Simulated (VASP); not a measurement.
Calculation: PBEsol GGA, VASP's PBE PAW potentials (set 64) (plane waves; VASP 6.6.1).

VASP input:

### KPOINTS
```
kpoints
0
Gamma
  12 12 12
0 0 0
```

**POSCAR**
```
AuZn
1.0
  3.0223092171   0.0000000000   0.0000000000
  0.0000000000   3.0223092171   0.0000000000
  0.0000000000   0.0000000000   3.0223092171
Zn Au
1 1
direct
  0.5000000000   0.5000000000   0.5000000000
  0.0000000000   0.0000000000   0.0000000000
```

**INCAR**
```
SYSTEM = AuZn
PREC = Accurate; ENCUT = 500; LREAL = .FALSE.
LASPH = .TRUE.
EDIFF = 1E-6; NELM = 100; ALGO = Normal
LMAXMIX = 6
ISMEAR = 1; SIGMA = 0.1
GGA = PS
IBRION = 2; NSW = 40; ISIF = 3
EDIFFG = -0.02; PSTRESS = 300
LWAVE = .FALSE.; LCHARG = .FALSE.
```

POTCAR, in this order: Zn Au (PBE.64 set). Program: vasp_std.

Energy and stress use the plane-wave basis of the starting cell. Unless said otherwise, spin-orbit coupling is left out, though it shifts the bands of the heavy elements here.

Problem. Predict the energy per atom (σ→0), volume per atom, band gap (on the k-mesh).

Solution. 
| Quantity | Value |
|---|---|
| energy per atom (σ→0) | -2.814 eV/atom |
| band gap (on the k-mesh) | none (metal, semimetal or under 0.01 eV) |
| volume per atom | 13.30 Å^3/atom |

File OSZICAR:
```
...
       N       E                     dE             d eps       ncg     rms          rms(c)
DAV:   1    -0.562800380577E+01    0.41745E-02   -0.32311E-03  2625   0.118E+00    0.990E-02
DAV:   2    -0.562780288309E+01    0.20092E-03   -0.59391E-04  2947   0.684E-01    0.392E-02
DAV:   3    -0.562778755072E+01    0.15332E-04   -0.38710E-05  2590   0.783E-02    0.237E-02
DAV:   4    -0.562778479394E+01    0.27568E-05   -0.15104E-06  1694   0.540E-02    0.131E-02
DAV:   5    -0.562778376618E+01    0.10278E-05   -0.16528E-06  1699   0.251E-02    0.121E-03
DAV:   6    -0.562778376802E+01   -0.18481E-08   -0.59696E-07  1267   0.149E-02
   4 F= -.64865982E+00 E0= -.64848575E+00  d E =-.334011E-01
```

The compound is AuZn in the CsCl type structure. This run relaxes it under an external pressure of 30 GPa. F and E0 in the last line of OSZICAR are per cell and include the pressure-volume term, which the energy per atom in the table leaves out. Symmetry was kept, so distortions that lower it aren't found. The electron count is odd and the run is not spin-polarised, which forces a metal.
